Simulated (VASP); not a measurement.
# Al32BCl3O48 in VASP: single point with PBE+D3(BJ)

Aim: the single point of Al32BCl3O48 with PBE+D3(BJ).

All numbers are computed with VASP 6.6.1; they aren't measurements. Logs are shortened: lines on timing, memory, paths and dates and some standing lists are left out, and cuts for length are marked.

### Step 1. The slab as given

The cell holds a slab with vacuum, 84 atoms: a = 9.518 Å, b = 9.518 Å, c = 23.672 Å, α = 90.00°, β = 90.00°, γ = 120.00°.

The cell was built by a generator and needn't be a form met in nature.

### Step 2. Single point, PBE+D3(BJ)

INCAR

```
SYSTEM = Al32BCl3O48
ALGO = Normal
EDIFF = 1E-6
ENCUT = 400
GGA = PE
ISIF = 2
ISMEAR = 0
ISYM = 0
IVDW = 12
LASPH = .True.
LCHARG = .False.
LREAL = Auto
LUSENCCL = .False.
LWAVE = .False.
NELM = 100
PREC = Accurate
SIGMA = 0.05
```

KPOINTS

```
k-points
0
Gamma
  1 1 1
  0 0 0
```

POSCAR

```
Al32BCl3O48
1.0
    9.5180000000      0.0000000000      0.0000000000
   -4.7590000000      8.2428297932      0.0000000000
    0.0000000000      0.0000000000     23.6715122133
Al O B Cl
32 48 1 3
Direct
    0.0000000000      0.0000000000      0.1970793680
    0.3333333333      0.1666666667      0.3800137447
    0.3333333333      0.1666666667      0.2678822892
    0.1666666667      0.3333333333      0.4508166659
    0.0000000000      0.0000000000      0.3593494775
    0.3333333333      0.1666666667      0.1056121796
    0.1666666667      0.3333333333      0.1764151008
    0.1666666667      0.3333333333      0.2885465564
    0.0000000000      0.5000000000      0.1970793680
    0.3333333333      0.6666666667      0.3800137447
    0.3333333333      0.6666666667      0.2678822892
    0.1666666667      0.8333333333      0.4508166659
    0.0000000000      0.5000000000      0.3593494775
    0.3333333333      0.6666666667      0.1056121796
    0.1666666667      0.8333333333      0.1764151008
    0.1666666667      0.8333333333      0.2885465564
    0.5000000000      0.0000000000      0.1970793680
    0.8333333333      0.1666666667      0.3800137447
    0.8333333333      0.1666666667      0.2678822892
    0.6666666667      0.3333333333      0.4508166659
    0.5000000000      0.0000000000      0.3593494775
    0.8333333333      0.1666666667      0.1056121796
    0.6666666667      0.3333333333      0.1764151008
    0.6666666667      0.3333333333      0.2885465564
    0.5000000000      0.5000000000      0.1970793680
    0.8333333333      0.6666666667      0.3800137447
    0.8333333333      0.6666666667      0.2678822892
    0.6666666667      0.8333333333      0.4508166659
    0.5000000000      0.5000000000      0.3593494775
    0.8333333333      0.6666666667      0.1056121796
    0.6666666667      0.8333333333      0.1764151008
    0.6666666667      0.8333333333      0.2885465564
    0.1531200000      0.0000000000      0.1410136402
    0.0000000000      0.1531200000      0.1410136402
    0.3468800000      0.3468800000      0.1410136402
    0.4864533333      0.1666666667      0.3239480170
    0.3333333333      0.3197866667      0.3239480170
    0.1802133333      0.0135466667      0.3239480170
    0.3468800000      0.0000000000      0.4154152053
    0.0000000000      0.3468800000      0.4154152053
    0.1531200000      0.1531200000      0.4154152053
    0.0135466667      0.3333333333      0.2324808286
    0.1666666667      0.1802133333      0.2324808286
    0.3197866667      0.4864533333      0.2324808286
    0.1531200000      0.5000000000      0.1410136402
    0.0000000000      0.6531200000      0.1410136402
    0.3468800000      0.8468800000      0.1410136402
    0.4864533333      0.6666666667      0.3239480170
    0.3333333333      0.8197866667      0.3239480170
    0.1802133333      0.5135466667      0.3239480170
    0.3468800000      0.5000000000      0.4154152053
    0.0000000000      0.8468800000      0.4154152053
    0.1531200000      0.6531200000      0.4154152053
    0.0135466667      0.8333333333      0.2324808286
    0.1666666667      0.6802133333      0.2324808286
    0.3197866667      0.9864533333      0.2324808286
    0.6531200000      0.0000000000      0.1410136402
    0.5000000000      0.1531200000      0.1410136402
    0.8468800000      0.3468800000      0.1410136402
    0.9864533333      0.1666666667      0.3239480170
    0.8333333333      0.3197866667      0.3239480170
    0.6802133333      0.0135466667      0.3239480170
    0.8468800000      0.0000000000      0.4154152053
    0.5000000000      0.3468800000      0.4154152053
    0.6531200000      0.1531200000      0.4154152053
    0.5135466667      0.3333333333      0.2324808286
    0.6666666667      0.1802133333      0.2324808286
    0.8197866667      0.4864533333      0.2324808286
    0.6531200000      0.5000000000      0.1410136402
    0.5000000000      0.6531200000      0.1410136402
    0.8468800000      0.8468800000      0.1410136402
    0.9864533333      0.6666666667      0.3239480170
    0.8333333333      0.8197866667      0.3239480170
    0.6802133333      0.5135466667      0.3239480170
    0.8468800000      0.5000000000      0.4154152053
    0.5000000000      0.8468800000      0.4154152053
    0.6531200000      0.6531200000      0.4154152053
    0.5135466667      0.8333333333      0.2324808286
    0.6666666667      0.6802133333      0.2324808286
    0.8197866667      0.9864533333      0.2324808286
    0.6531200000      0.6531200000      0.4990600516
    0.6614809273      0.4763685462      0.4990600516
    0.8298715740      0.8382322935      0.4990600516
    0.4680076657      0.6447590944      0.4990031695
```

Potentials or basis: VASP PAW PBE potentials, release 64 (Al, O, B, Cl).

Run with:

```console
$ cat potpaw_PBE.64/Al/POTCAR potpaw_PBE.64/O/POTCAR potpaw_PBE.64/B/POTCAR potpaw_PBE.64/Cl/POTCAR > POTCAR
$ mpirun -np 1 vasp_gam > vasp.out
```

OUTCAR:

```text
SYSTEM = Al32BCl3O48
   EDIFF = 1E-6
   ENCUT = 400
   GGA = PE
   ISIF = 2
   ISMEAR = 0
   ISYM = 0
   IVDW = 12
   LASPH = .True.
   LREAL = Auto
   NELM = 100
   PREC = Accurate
 IVDW          = 12

 ion  position               nearest neighbor table
   1  0.000  0.000  0.197-  80 1.85  43 1.85  54 1.85  71 1.97  34 1.97  33 1.97   7 2.79  31 2.79
                            15 2.79  27 3.22   3 3.22  19 3.22
   2  0.333  0.167  0.380-  41 1.85  64 1.85  39 1.85  37 1.97  38 1.97  36 1.97   3 2.65  29 2.79
                             5 2.79  21 2.79   4 3.22  12 3.22  20 3.22
   3  0.333  0.167  0.268-  43 1.85  66 1.85  56 1.85  37 1.97  38 1.97  36 1.97   2 2.65   8 2.79
                            16 2.79  24 2.79  25 3.22   1 3.22  17 3.22
   4  0.167  0.333  0.451-  41 1.85  51 1.85  40 1.85   2 3.22  10 3.22  18 3.22
   5  0.000  0.000  0.359-  38 1.85  73 1.85  60 1.85  41 1.97  52 1.97  63 1.97  26 2.79   2 2.79
                            18 2.79   8 3.22  32 3.22  16 3.22
   6  0.333  0.167  0.106-  35 1.85  33 1.85  58 1.85   7 3.22  15 3.22  23 3.22
   7  0.167  0.333  0.176-  35 1.85  34 1.85  45 1.85  43 1.97  44 1.97  42 1.97   8 2.65   1 2.79
                            25 2.79   9 2.79   6 3.22  14 3.22  22 3.22
   8  0.167  0.333  0.289-  37 1.85  60 1.85  50 1.85  43 1.97  44 1.97  42 1.97   7 2.65   3 2.79
                            11 2.79  19 2.79   5 3.22  29 3.22  13 3.22
   9  0.000  0.500  0.197-  68 1.85  55 1.85  42 1.85  59 1.97  46 1.97  45 1.97  15 2.79  23 2.79
                             7 2.79  19 3.22  11 3.22  27 3.22
  10  0.333  0.667  0.380-  53 1.85  76 1.85  51 1.85  49 1.97  50 1.97  48 1.97  11 2.65  21 2.79
                            13 2.79  29 2.79  12 3.22   4 3.22  28 3.22
  11  0.333  0.667  0.268-  55 1.85  78 1.85  44 1.85  49 1.97  50 1.97  48 1.97  10 2.65  16 2.79
                             8 2.79  32 2.79  17 3.22   9 3.22  25 3.22
  12  0.167  0.833  0.451-  53 1.85  39 1.85  52 1.85  10 3.22   2 3.22  26 3.22
  13  0.000  0.500  0.359-  50 1.85  61 1.85  72 1.85  40 1.97  53 1.97  75 1.97  18 2.79  10 2.79
                            26 2.79  16 3.22  24 3.22   8 3.22
  14  0.333  0.667  0.106-  47 1.85  45 1.85  70 1.85  15 3.22   7 3.22  31 3.22
  15  0.167  0.833  0.176-  47 1.85  46 1.85  33 1.85  55 1.97  56 1.97  54 1.97  16 2.65   9 2.79
                            17 2.79   1 2.79  14 3.22   6 3.22  30 3.22
  16  0.167  0.833  0.289-  49 1.85  72 1.85  38 1.85  55 1.97  56 1.97  54 1.97  15 2.65  11 2.79
                             3 2.79  27 2.79  13 3.22  21 3.22   5 3.22
  17  0.500  0.000  0.197-  56 1.85  67 1.85  78 1.85  47 1.97  58 1.97  57 1.97  23 2.79  15 2.79
                            31 2.79  11 3.22  19 3.22   3 3.22
  18  0.833  0.167  0.380-  65 1.85  40 1.85  63 1.85  61 1.97  62 1.97  60 1.97  19 2.65  13 2.79
                            21 2.79   5 2.79  20 3.22  28 3.22   4 3.22
  19  0.833  0.167  0.268-  67 1.85  42 1.85  80 1.85  61 1.97  62 1.97  60 1.97  18 2.65  24 2.79
                            32 2.79   8 2.79   9 3.22  17 3.22   1 3.22
  20  0.667  0.333  0.451-  82 1.80  65 1.85  75 1.85  64 1.85  18 3.22  26 3.22   2 3.22
  21  0.500  0.000  0.359-  62 1.85  49 1.85  36 1.85  65 1.97  76 1.97  39 1.97  10 2.79  18 2.79
                             2 2.79  24 3.22  16 3.22  32 3.22
  22  0.833  0.167  0.106-  59 1.85  57 1.85  34 1.85  23 3.22  31 3.22   7 3.22
  23  0.667  0.333  0.176-  59 1.85  58 1.85  69 1.85  67 1.97  68 1.97  66 1.97  24 2.65  17 2.79
                             9 2.79  25 2.79  22 3.22  30 3.22   6 3.22
  24  0.667  0.333  0.289-  61 1.85  36 1.85  74 1.85  67 1.97  68 1.97  66 1.97  23 2.65  19 2.79
                            27 2.79   3 2.79  21 3.22  13 3.22  29 3.22
  25  0.500  0.500  0.197-  44 1.85  79 1.85  66 1.85  70 1.97  35 1.97  69 1.97  31 2.79   7 2.79
                            23 2.79   3 3.22  27 3.22  11 3.22
  26  0.833  0.667  0.380-  77 1.85  52 1.85  75 1.85  73 1.97  74 1.97  72 1.97  27 2.65   5 2.79
                            29 2.79  13 2.79  28 3.22  20 3.22  12 3.22
  27  0.833  0.667  0.268-  79 1.85  54 1.85  68 1.85  73 1.97  74 1.97  72 1.97  26 2.65  32 2.79
                            24 2.79  16 2.79   1 3.22  25 3.22   9 3.22
  28  0.667  0.833  0.451-  77 1.85  63 1.85  76 1.85  83 1.91  81 2.01  84 2.17  26 3.22  18 3.22
                            10 3.22
  29  0.500  0.500  0.359-  74 1.85  37 1.85  48 1.85  64 1.97  77 1.97  51 1.97   2 2.79  26 2.79
                            10 2.79  32 3.22   8 3.22  24 3.22
[... 38 lines left out ...]
  66  0.514  0.333  0.232-   3 1.85  25 1.85  24 1.97  23 1.97
  67  0.667  0.180  0.232-  19 1.85  17 1.85  24 1.97  23 1.97
  68  0.820  0.486  0.232-   9 1.85  27 1.85  24 1.97  23 1.97
  69  0.653  0.500  0.141-  30 1.85  23 1.85  25 1.97
[... 248 lines left out ...]
   LNONCOLLINEAR =      F non collinear calculations
   LSORBIT =      F    spin-orbit coupling
   LASPH  =      T    aspherical Exc in radial PAW
   ENCUT  =  400.0 eV  29.40 Ry    5.42 a.u.  15.52 15.52 38.60*2*pi/ulx,y,z
   NELM   =    100;   NELMIN=  2; NELMDL= -5     # of ELM steps
   EDIFF  = 0.1E-05   stopping-criterion for ELM
   LREAL  =      T    real-space projection
   EDIFFG = 0.1E-04   stopping-criterion for IOM
   NSW    =      0    number of steps for IOM
   IBRION =     -1    ionic relax: 0-MD 1-quasi-New 2-CG
   NFREE  =      0    steps in history (QN), initial steepest desc. (CG)
   ISIF   =      2    stress and relaxation
   ISYM   =      0    0-nonsym 1-usesym 2-fastsym
   POTIM  = 0.5000    time-step for ionic-motion
   TEBEG  =    0.0;   TEEND  =   0.0 temperature during run
   PSTRESS=    0.0 pullay stress
   NELECT =     408.0000    total number of electrons
   NUPDOWN=      -1.0000    fix difference up-down
   EMIN   =  10.00;   EMAX   =-10.00  energy-range for DOS
   EFERMI =   0.00;   METHOD = LEGACY
   ISMEAR =     0;   SIGMA  =   0.05  broadening in eV -4-tet -1-fermi 0-gaus
   EFERMI_NEDOS =   21; number of points for ismear=-14 and -15
   IALGO  =     38    algorithm
   IMIX   =      4    mixing-type and parameters
     AMIX     =   0.40;   BMIX     =  1.00
     AMIX_MAG =   1.60;   BMIX_MAG =  1.00
  volume/ion in A,a.u.               =      22.11       149.20
  Fermi-wavevector in a.u.,A,eV,Ry     =   0.987822  1.866714 13.276471  0.975793
  Thomas-Fermi vector in A             =   2.119304
   LORBIT       =      0    0 simple, 1 ext, 2 COOP (PROOUT), +10 PAW based schemes
   GGA     = PE    functional components
   LHFCALC =     F    Hartree Fock is set to
   AEXX    =    0.0000 exact exchange contribution
   IVDW    =    12    specifies the selected vdW correction
   LEPSILON=     F    determine dielectric tensor
   LRPA    =     F    only Hartree local field effects (RPA)
 non-spin polarized calculation
 Gauss-broadening in eV      SIGMA  =   0.05
  energy-cutoff  :      400.00
  volume of cell :     1857.15
 maximum number of plane-waves:     16839
 NGX is ok and might be reduce to    64
   NGX = 31   NGY = 31   NGZ = 77

 number of electron     407.9999981 magnetization

 Free energy of the ion-electron system (eV)
  ---------------------------------------------------
  ext. energy  EPLUGINS =         0.00000000
  ---------------------------------------------------
  free energy    TOTEN  =      -574.15370818 eV

  energy without entropy =     -574.14980846  energy(sigma->0) =     -574.15175832

 E-fermi :   0.8878     XC(G=0):  -5.4690

 val. band max:        0.7980159526   @ k =   0.0000   0.0000   0.0000
 cond. band min:       0.9701672921   @ k =   0.0000   0.0000   0.0000
 fundamental gap:      0.1721513395
 Fermi energy:         0.8877987810

 k-point     1 :       0.0000    0.0000    0.0000
  band No.  band energies     occupation
      1     -19.9730      2.00000
      2     -18.9087      2.00000
      3     -18.5959      2.00000
      4     -18.1818      2.00000
      5     -18.0978      2.00000
      6     -18.0448      2.00000
[... 208 lines left out ...]
    215       4.0552      0.00000
    216       4.3258      0.00000
 [bands above 216 left out]

------------------------ aborting loop because EDIFF is reached ----------------------------------------

 Edisp (eV)  -15.24710

 E8    (eV) :    -5.8962

  FORCE on cell =-STRESS in cart. coord.  units (eV):
  Direction    XX          YY          ZZ          XY          YZ          ZX
  --------------------------------------------------------------------------------------
  -------------------------------------------------------------------------------------
  Total      -3.20298    -0.43291   -54.72260    -5.39761     5.55455     1.40699
  in kB      -2.76323    -0.37348   -47.20949    -4.65655     4.79194     1.21381
  external pressure =      -16.78 kB  Pullay stress =        0.00 kB

 VOLUME and BASIS-vectors are now :
 -----------------------------------------------------------------------------
  energy-cutoff  :      400.00
  volume of cell :     1857.15
      direct lattice vectors                 reciprocal lattice vectors
     9.518000000  0.000000000  0.000000000     0.105064089  0.060658780 -0.000000000
    -4.759000000  8.242829793  0.000000000     0.000000000  0.121317560  0.000000000
     0.000000000  0.000000000 23.671512213     0.000000000 -0.000000000  0.042244872

 POSITION                                       TOTAL-FORCE (eV/Angst)
 -----------------------------------------------------------------------------------
      0.00000      0.00000      4.66517         0.003562      0.012650     -2.041026
      2.37950      1.37380      8.99550         0.303730      0.392426      0.600625
      2.37950      1.37380      6.34118         0.035954      0.046215     -0.052930
      0.00000      2.74761     10.67151        -0.371848     -0.516062     -6.585964
      0.00000      0.00000      8.50635        -0.348987      0.179181      1.834889
      2.37950      1.37380      2.50000        -0.000987     -0.000649      6.546644
[... 76 lines left out ...]
      3.90957      6.90941     11.81351         4.919295      1.185806      6.256316
      1.38609      5.31464     11.81216        -1.152837     -0.317838      4.171316
 -----------------------------------------------------------------------------------
    total drift:                               -0.000598     -0.001756     -0.007025

  FREE ENERGIE OF THE ION-ELECTRON SYSTEM (eV)
  ---------------------------------------------------
  free  energy   TOTEN  =      -589.4008101728 eV

  energy  without entropy=     -589.3969104494  energy(sigma->0) =     -589.39886031
```

Run time: 2.9 min. Hardware: 1 × NVIDIA H100 80GB with 1 thread of AMD EPYC 7R13 (Zen 3), shared host; peak memory 1.9 GiB.

What came out:

| Quantity | Value |
| --- | --- |
| Free energy | -589.4008 eV |
| Largest force | 15.436 eV/Å |
| Band gap on the k mesh | 0.17 eV, direct |
| Dispersion energy per atom | -0.182 eV |

Forces on the atoms (eV/Å):
```
Al    0.004   0.013  -2.041
Al    0.304   0.392   0.601
Al    0.036   0.046  -0.053
Al   -0.372  -0.516  -6.586
Al   -0.349   0.179   1.835
Al   -0.001  -0.001   6.547
Al   -0.007  -0.006  -0.769
Al    0.015  -0.066   0.040
Al    0.004  -0.008  -2.019
Al   -0.164   0.460   0.204
Al   -0.067   0.026  -0.122
Al    0.472  -0.001  -6.609
Al   -0.527  -0.014   2.024
Al   -0.002  -0.001   6.549
Al    0.004   0.000  -0.772
Al    0.035  -0.061   0.043
Al    0.000   0.016  -2.017
Al   -0.098  -0.252   0.685
Al   -0.034   0.017   0.005
Al    4.377  -6.881 -13.105
Al    0.298  -0.123   2.137
Al    0.002   0.004   6.548
Al    0.003  -0.007  -0.764
Al    0.034  -0.046   0.144
Al    0.001  -0.016  -2.040
Al    1.143  -0.486  -0.347
Al    0.067  -0.059  -0.113
Al   -6.114   4.530 -11.265
Al   -0.009  -0.969   1.318
Al    0.003   0.001   6.552
Al   -0.003   0.009  -0.786
Al   -0.093   0.154  -0.018
O     1.896   0.601  -1.451
O    -1.471   1.340  -1.451
O    -0.427  -1.942  -1.448
O     0.056  -0.198  -0.179
O    -0.122   0.132  -0.231
O    -0.225  -0.029  -0.020
O    -2.078  -0.688   1.536
O     1.715  -1.277   1.538
O     0.327   1.950   1.557
O    -0.087   0.154   0.091
O    -0.063  -0.171   0.102
O     0.166   0.050   0.135
O     1.899   0.604  -1.455
O    -1.472   1.343  -1.452
O    -0.424  -1.946  -1.448
O     0.305  -0.223   0.105
O    -0.056   0.085  -0.183
O    -0.147   0.013  -0.026
O    -1.946  -1.073   0.235
O     1.722  -1.335   0.989
O     0.522   1.977   1.570
O    -0.125   0.147   0.130
O    -0.065  -0.163   0.106
O     0.148   0.015   0.115
O     1.895   0.597  -1.449
O    -1.470   1.343  -1.454
O    -0.427  -1.946  -1.453
O     0.214  -0.007  -0.188
O     0.142   0.107  -0.199
O    -0.102  -0.058  -0.229
O    -1.800   0.052   0.260
O     0.424  -1.722  -0.107
O     0.447   1.954   1.537
O    -0.101   0.151   0.112
O    -0.077  -0.157   0.083
O     0.152   0.028   0.120
O     1.894   0.604  -1.450
O    -1.466   1.343  -1.446
O    -0.429  -1.946  -1.449
O     0.104   0.053  -0.191
O     0.018  -0.042   0.149
O    -0.282   0.204  -0.025
O    -1.210  -0.153   0.397
O     1.150  -1.118   0.668
O     0.514   1.528   1.179
O    -0.091   0.102   0.138
O    -0.065  -0.138   0.153
O     0.189  -0.008   0.124
B     0.350  -2.476  -1.450
Cl   -2.747   5.136  11.071
Cl    4.919   1.186   6.256
Cl   -1.153  -0.318   4.171
```

Caveat: the cutoff is under 1.25 times the usual one of these potentials, so pressure, stress and relaxed cells hold a basis-set (Pulay) error.
